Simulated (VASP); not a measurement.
## InP: time-dependent DFT spectra

Wanted: excitation energies of InP from time-dependent DFT. No run with exact exchange ended well, so the account stays semilocal. The cell is of the zinc-blende type, one of the forms listed for this formula. The start is a cell from a database of measured crystal structures.

Main program and level: VASP 6.6.1; LDA; plane waves and PAW (In_d, P), in the first sound run; inputs show where later runs differ.

The database entry behind the starting cell differs from later determinations by our own check (0.1 to 0.3 % short, probably kX units), so it need not match the best structure at ambient conditions.

## (1) Starting point

Symmetry: F-43m, No. 216, cubic system. The conventional cell has a = 5.861 Å, b = 5.861 Å, c = 5.861 Å, α = 90.00°, β = 90.00°, γ = 90.00°. Nearest to In lie 4 P at 2.54 Å. Nearest to P lie 4 In at 2.54 Å. Farther neighbours are not listed.

## (2) Ground state at LDA

Many-body steps start from the orbitals of a self-consistent run, here LDA. EDIFF is tight for accurate orbitals, and a narrow smearing avoids fractional occupations.

The input, INCAR:

```
SYSTEM = InP
PREC = Accurate
ENCUT = 300
EDIFF = 1E-08
NELM = 100
ISMEAR = 0
SIGMA = 0.01
LREAL = .FALSE.
ALGO = Normal
GGA = CA
NBANDS = 15
LORBIT = 11
LWAVE = .TRUE.
LCHARG = .FALSE.
KPAR = 4
```

The input, POSCAR:

```
InP
1.0
    0.0000000000      2.9305000000      2.9305000000
    2.9305000000      0.0000000000      2.9305000000
    2.9305000000      2.9305000000      0.0000000000
In P
1 1
Direct
    0.0000000000      0.0000000000      0.0000000000
    0.7500000000      0.7500000000      0.7500000000
```

The input, KPOINTS:

```
Automatic mesh
0
Gamma
6 6 6
0 0 0
```

Potentials, in the order of the species: In_d and P (PBE family, release 64).

Started as:

```console
> mpirun -np 4 vasp_std
```

The log of the run:

```text
[banner, memory and clock lines left out]
running    4 mpi-ranks, on    1 nodes
 distrk:  each k-point on    1 cores,    4 groups
 distr:  one band on    1 cores,    1 groups

 POSCAR found type information on POSCAR InP
 POSCAR found :  2 types and       2 ions
|                                                                             |
|               ----> ADVICE to this user running VASP <----                  |
|                                                                             |
|     You enforced a specific xc type in the INCAR file but a different       |
|     [... a line on the potential file left out ...]
|     I HOPE YOU KNOW WHAT YOU ARE DOING!                                     |
|                                                                             |

 LDA part: xc-table for (Slater(with rela. corr.)+CA(PZ))
 , standard interpolation
 POSCAR, INCAR and KPOINTS ok, starting setup
 FFT: planning ... GRIDC
 FFT: planning ... GRID_SOFT
 FFT: planning ... GRID
 WAVECAR not read
 entering main loop
       N       E                     dE             d eps       ncg     rms          rms(c)
DAV:   1     0.932151919153E+02    0.93215E+02   -0.61512E+03   487   0.890E+02
DAV:   2    -0.439166715725E+01   -0.97607E+02   -0.93674E+02   522   0.248E+02
DAV:   3    -0.100283457368E+02   -0.56367E+01   -0.56167E+01   627   0.652E+01
DAV:   4    -0.101606789382E+02   -0.13233E+00   -0.13231E+00   648   0.109E+01
DAV:   5    -0.101659238262E+02   -0.52449E-02   -0.52448E-02   703   0.175E+00    0.545E+00
DAV:   6    -0.974590906270E+01    0.42001E+00   -0.70321E-01   764   0.157E+01    0.301E+00
DAV:   7    -0.970622191169E+01    0.39687E-01   -0.14610E-01   651   0.368E+00    0.965E-01
DAV:   8    -0.970099679705E+01    0.52251E-02   -0.14049E-02   614   0.134E+00    0.412E-01
DAV:   9    -0.970072785816E+01    0.26894E-03   -0.15346E-03   641   0.443E-01    0.178E-01
DAV:  10    -0.970072739393E+01    0.46423E-06   -0.14849E-04   645   0.833E-02    0.108E-01
DAV:  11    -0.970073165953E+01   -0.42656E-05   -0.19184E-05   711   0.627E-02    0.509E-02
DAV:  12    -0.970073066820E+01    0.99133E-06   -0.32966E-06   606   0.237E-02    0.108E-02
DAV:  13    -0.970073063503E+01    0.33176E-07   -0.17831E-07   643   0.294E-03    0.946E-03
DAV:  14    -0.970073060412E+01    0.30908E-07   -0.25783E-08   606   0.169E-03    0.406E-03
DAV:  15    -0.970073058547E+01    0.18650E-07   -0.72958E-08   578   0.231E-03    0.832E-04
DAV:  16    -0.970073058666E+01   -0.11837E-08   -0.34216E-09   345   0.330E-04
   1 F= -.97007306E+01 E0= -.97007306E+01  d E =-.184688E-49
 writing wavefunctions
```

Run time: 1.8 s. Hardware: 4 MPI ranks of Intel Xeon 6975P-C (Granite Rapids), shared host; peak memory 0.44 GiB.

Lines that name or quote the potential files are left out of all logs, and their timing lines are given in words.

OUTCAR, selected parts (step 2):

```text
ion  position               nearest neighbor table
   1  0.000  0.000  0.000-   2 2.54   2 2.54   2 2.54   2 2.54
   2  0.750  0.750  0.750-   1 2.54   1 2.54   1 2.54   1 2.54

  LATTYP: Found a face centered cubic cell.
 ALAT       =     5.8610000000

 Subroutine GETGRP returns: Found 24 space group operations
 (whereof 24 operations were pure point group operations)

The static configuration has the point symmetry T_d .

 Found     16 irreducible k-points:

   k-points           NKPTS =     16   k-points in BZ     NKDIM =     16   number of bands    NBANDS=     15

   dimension x,y,z NGX =    24 NGY =   24 NGZ =   24
   dimension x,y,z NGXF=    48 NGYF=   48 NGZF=   48

   ENCUT  =  300.0 eV  22.05 Ry    4.70 a.u.   5.85  5.85  5.85*2*pi/ulx,y,z

   NELECT =      18.0000    total number of electrons

 k-points in reciprocal lattice and weights: Automatic mesh
   0.00000000  0.00000000  0.00000000       0.005
   0.16666667  0.00000000  0.00000000       0.037
   0.33333333  0.00000000  0.00000000       0.037
   0.50000000  0.00000000  0.00000000       0.019
   0.16666667  0.16666667  0.00000000       0.028
   0.33333333  0.16666667  0.00000000       0.111
   0.50000000  0.16666667  0.00000000       0.111
  -0.33333333  0.16666667  0.00000000       0.111
  -0.16666667  0.16666667  0.00000000       0.056
[...]
-0.33333333  0.33333333  0.16666667       0.111
  -0.33333333  0.50000000  0.16666667       0.056

 average (electrostatic) potential at core
       1 -95.4846       2 -82.7013

 E-fermi :   5.0691

 k-point     1 :       0.0000    0.0000    0.0000
  band No.  band energies     occupation
    ...
      5      -9.0169      2.00000
      6      -6.5911      2.00000
      7       4.9666      2.00000
      8       4.9666      2.00000
      9       4.9666      2.00000
     10       5.4716      0.00000
     11       8.9342      0.00000
     12       8.9342      0.00000
     13       8.9342      0.00000
     14      13.2322      0.00000
    ...

 k-point     2 :       0.1667    0.0000    0.0000
  band No.  band energies     occupation
    ...
      5      -9.0161      2.00000
      6      -6.2735      2.00000
      7       2.7109      2.00000
      8       4.6525      2.00000
      9       4.6525      2.00000
     10       6.6035      0.00000
     11       9.3243      0.00000
     12       9.3825      0.00000
     13       9.3825      0.00000
     14      13.5641      0.00000
    ...

 k-point     3 :       0.3333    0.0000    0.0000
  band No.  band energies     occupation
    ...
      5      -9.0099      2.00000
      6      -5.4500      2.00000
      7       0.3079      2.00000
      8       4.1695      2.00000
      9       4.1695      2.00000
     10       6.4443      0.00000
     11       9.7326      0.00000
     12       9.7326      0.00000
     13      11.0678      0.00000
     14      13.6064      0.00000
    ...

  Total       -0.4232881     -0.4232881     -0.4232881     -0.0000000      0.0000000     -0.0000000
  in kB      -13.4738430    -13.4738430    -13.4738430     -0.0000000      0.0000000     -0.0000000
  external PRESSURE =     -13.4738430 kB  Pullay stress =       0.0000000 kB

  energy-cutoff  :      300.00
  volume of cell :       50.33
      direct lattice vectors                 reciprocal lattice vectors
     0.000000000  2.930500000  2.930500000    -0.170619348  0.170619348  0.170619348
     2.930500000  0.000000000  2.930500000     0.170619348 -0.170619348  0.170619348
     2.930500000  2.930500000  0.000000000     0.170619348  0.170619348 -0.170619348

 POSITION                                       TOTAL-FORCE (eV/Angst)
 -----------------------------------------------------------------------------------
      0.00000      0.00000      0.00000         0.000000      0.000000      0.000000
      4.39575      4.39575      4.39575        -0.000000     -0.000000     -0.000000
 -----------------------------------------------------------------------------------
    total drift:                               -0.000002     -0.000002     -0.000002

  FREE ENERGIE OF THE ION-ELECTRON SYSTEM (eV)
  ---------------------------------------------------
  free  energy   TOTEN  =        -9.7007305867 eV

  energy  without entropy=       -9.7007305867  energy(sigma->0) =       -9.70073059

 total charge
# of ion       s       p       d       tot
------------------------------------------
    1        0.839   0.787   9.897  11.523
    2        1.025   1.477   0.000   2.502
--------------------------------------------------
tot          1.864   2.264   9.897  14.025

[... 3 further parts left out ...]
```

The gap is read on the k-mesh alone, so it is an upper bound where the band edges lie off the mesh. The PAW data sets were made with PBE, though LDA sets exist; this is a small mismatch.

This step gave:

```
free energy (TOTEN)            : -9.701 eV
Fermi energy                   : 5.069 eV
pressure                       : -1.347 GPa
gap on the k-mesh              : 0.5050 eV
least direct gap on the k-mesh : 0.5050 eV
```

## (3) Empty bands

ALGO = Exact diagonalises the converged Hamiltonian in one step, and LOPTICS writes the k-derivatives of the orbitals (WAVEDER), which give the transition dipoles.

The input, INCAR:

```
SYSTEM = InP
PREC = Accurate
ENCUT = 300
ISMEAR = 0
SIGMA = 0.01
LREAL = .FALSE.
GGA = CA
NBANDS = 28
ALGO = Exact
NELM = 1
LWAVE = .TRUE.
LCHARG = .FALSE.
LOPTICS = .TRUE.
NEDOS = 1000
CSHIFT = 0.1
```

POSCAR is that of step 2.

KPOINTS is that of step 2.

Started as:

```console
> mpirun -np 4 vasp_std
```

The log of the run:

```text
[banner, memory and clock lines left out]
running    4 mpi-ranks, on    1 nodes
 distrk:  each k-point on    4 cores,    1 groups
 distr:  one band on    1 cores,    4 groups

 POSCAR found type information on POSCAR InP
 POSCAR found :  2 types and       2 ions
 [... a notice as in an earlier step ...]

 LDA part: xc-table for (Slater(with rela. corr.)+CA(PZ))
 , standard interpolation
 found WAVECAR, reading the header
  number of bands has changed, file:    15 present:    28
  trying to continue reading WAVECAR, but it might fail
 POSCAR, INCAR and KPOINTS ok, starting setup
 FFT: planning ... GRIDC
 FFT: planning ... GRID_SOFT
 FFT: planning ... GRID
 reading WAVECAR
 random initialization beyond band           15
 the WAVECAR file was read successfully
 initial charge from wavefunction
 entering main loop
       N       E                     dE             d eps       ncg     rms          rms(c)
DIA:   1    -0.970073058597E+01   -0.97007E+01    0.00000E+00     0   0.000E+00
   1 F= -.97007306E+01 E0= -.97007306E+01  d E =-.275415E-22
 writing wavefunctions
 optical routines
 imaginary and real dielectric function
 recalculating local potential from charge density
 direction            1
 direction            2
 direction            3
```

It took 2.8 s on 4 MPI ranks; peak memory 0.53 GiB; 9 s of CPU time.

OUTCAR, selected parts (step 3):

```text
The static configuration has the point symmetry T_d .

 Found     16 irreducible k-points:

   k-points           NKPTS =     16   k-points in BZ     NKDIM =     16   number of bands    NBANDS=     28

   NELECT =      18.0000    total number of electrons

 E-fermi :   5.0318

 k-point     3 :       0.3333    0.0000    0.0000
  band No.  band energies     occupation
    ...
      5      -9.0099      2.00000
      6      -5.4499      2.00000
      7       0.3079      2.00000
      8       4.1695      2.00000
      9       4.1695      2.00000
     10       6.4443      0.00000
     11       9.7326      0.00000
     12       9.7326      0.00000
     13      11.0678      0.00000
     14      13.6064      0.00000
    ...

 k-point     4 :       0.5000    0.0000    0.0000
  band No.  band energies     occupation
    ...
      5      -9.0028      2.00000
      6      -4.8274      2.00000
      7      -0.8804      2.00000
      8       3.9711      2.00000
      9       3.9711      2.00000
     10       6.2881      0.00000
     11       9.6778      0.00000
     12       9.6778      0.00000
     13      11.8559      0.00000
     14      14.1967      0.00000
    ...

  Total       -0.4234259     -0.4234259     -0.4234259     -0.0000000      0.0000000     -0.0000000
  in kB      -13.4782284    -13.4782284    -13.4782284     -0.0000000      0.0000000     -0.0000000
  external PRESSURE =     -13.4782284 kB  Pullay stress =       0.0000000 kB

 POSITION                                       TOTAL-FORCE (eV/Angst)
 -----------------------------------------------------------------------------------
      0.00000      0.00000      0.00000         0.000000     -0.000000      0.000000
      4.39575      4.39575      4.39575        -0.000000      0.000000      0.000000
 -----------------------------------------------------------------------------------
    total drift:                               -0.000002     -0.000002     -0.000002

  FREE ENERGIE OF THE ION-ELECTRON SYSTEM (eV)
  ---------------------------------------------------
  free  energy   TOTEN  =        -9.7007305860 eV

  energy  without entropy=       -9.7007305860  energy(sigma->0) =       -9.70073059

 plasma frequency squared (from intraband transitions) (eV^2)
  --------------------------------------------------------------------------------------
       0.000       0.000      -0.000
       0.000       0.000       0.000
      -0.000       0.000       0.000

[... 11 parts as in an earlier step ...]

[... 1 further part left out ...]
```

WAVECAR now holds 28 bands for 18 electrons. Its independent-particle dielectric tensor has xx, yy, zz = 37.3, 37.3, 37.3 on this mesh, which isn't tested for convergence in mesh or bands and lacks local fields. A value this large is set by the few k points at the smallest gap, and it enters the screening of any GW step.

(Continued in part 2 of 2.)

[Lines on the potential files, build, host, timing and source positions are cut from VASP's logs without a mark.]

[Logs are printed without paths, hosts, clocks, repeated set-up lines and the standing remarks that a program may print on its own settings, such as how far it seeks lower states.]

[Hosts, paths, dates, database ids (printed as entryN), source tags and the programs' standing remarks are cut or masked in the printed files.]

[Pressures printed for these runs are not shown converged in the cutoff: they can be off by several GPa and have the wrong sign.]

[In band tables of VASP the shares of atoms and orbitals are scaled to a sum of 1 inside the atoms' spheres.]
